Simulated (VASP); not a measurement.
Calculation: PBE GGA, VASP's PBE PAW potentials (set 64) (plane waves; VASP 6.6.1).

Input for VASP

KPOINTS:
```
Regular mesh
0
G
  8 8 8
```

### POSCAR
```
Cs
1
   -2.9772960000     2.9891100000     3.1340530000
    2.9772960000    -2.9891100000     3.1340530000
    2.9772960000     2.9891100000    -3.1340530000
Cs
1
Direct
  0.0000000000   0.0000000000   0.0000000000
```

### INCAR
```
! general
SYSTEM   =  Cs
PREC     =  Accurate
ENCUT    =  400
LREAL    =  .FALSE.
LASPH    =  .TRUE.
NBANDS   =  12

! electronic loop
EDIFF    =  1E-6
NELM     =  100
ALGO     =  Normal
LMAXMIX  =  4

! smearing
ISMEAR   =  1
SIGMA    =  0.1

! functional
GGA      =  PE

! ions
ISIF     =  2

! output
LWAVE    =  .FALSE.
LCHARG   =  .FALSE.
```

POTCAR, in this order: Cs_sv (PBE.64 set). Program: vasp_std.

The run wrote:

### OSZICAR
```
       N       E                     dE             d eps       ncg     rms          rms(c)
DAV:   1     0.468268535056E+02    0.46827E+02   -0.24981E+03  2280   0.430E+02
DAV:   2     0.378859082330E+01   -0.43038E+02   -0.41654E+02  2936   0.898E+01
DAV:   3    -0.782800872999E+00   -0.45714E+01   -0.45638E+01  2800   0.330E+01
DAV:   4    -0.841526371386E+00   -0.58725E-01   -0.58715E-01  2792   0.443E+00
DAV:   5    -0.841846995662E+00   -0.32062E-03   -0.32062E-03  2956   0.340E-01    0.132E-01
DAV:   6    -0.842123876408E+00   -0.27688E-03   -0.13581E-03  2820   0.155E-01    0.880E-02
DAV:   7    -0.842904306280E+00   -0.78043E-03   -0.28923E-03  2632   0.232E-01    0.378E-02
DAV:   8    -0.843019518891E+00   -0.11521E-03   -0.12506E-04  2788   0.577E-02    0.418E-03
DAV:   9    -0.843020783540E+00   -0.12646E-05   -0.37173E-06  3020   0.903E-03    0.265E-03
DAV:  10    -0.843020013082E+00    0.77046E-06   -0.81408E-07  2740   0.346E-03
   1 F= -.84302001E+00 E0= -.84210974E+00  d E =-.273082E-02
```

File OUTCAR:
```
------------------------ aborting loop because EDIFF is reached ----------------------------------------
  FORCE on cell =-STRESS in cart. coord.  units (eV):
  Direction    XX          YY          ZZ          XY          YZ          ZX
  --------------------------------------------------------------------------------------
  Total        0.0639788      0.0615657      0.0738564      0.0000000      0.0000000      0.0000000
  in kB        0.9187911      0.8841357      1.0606409      0.0000000      0.0000000      0.0000000
  external PRESSURE =       0.9545225 kB  Pullay stress =       0.0000000 kB
  volume of cell :      111.57
      direct lattice vectors                 reciprocal lattice vectors
    -2.977296000  2.989110000  3.134053000     0.000000000  0.167273871  0.159537825
     2.977296000 -2.989110000  3.134053000     0.167937619  0.000000000  0.159537825
     2.977296000  2.989110000 -3.134053000     0.167937619  0.167273871  0.000000000
 POSITION                                       TOTAL-FORCE (eV/Angst)
 -----------------------------------------------------------------------------------
      0.00000      0.00000      0.00000        -0.000000      0.000000     -0.000000
 -----------------------------------------------------------------------------------
    total drift:                               -0.000000      0.000000      0.000000
  FREE ENERGIE OF THE ION-ELECTRON SYSTEM (eV)
  ---------------------------------------------------
  free  energy   TOTEN  =        -0.8430200131 eV

  energy  without entropy=       -0.8402891909  energy(sigma->0) =       -0.84210974
```
(Selected blocks of OUTCAR.)

The compound is Cs in the bcc structure. The cell was not relaxed at this level, and the lattice is strained from cubic to body-centred orthorhombic (Immm). The run is one of a series of settings (NBANDS = 12 against the base run), some of them coarse on purpose.
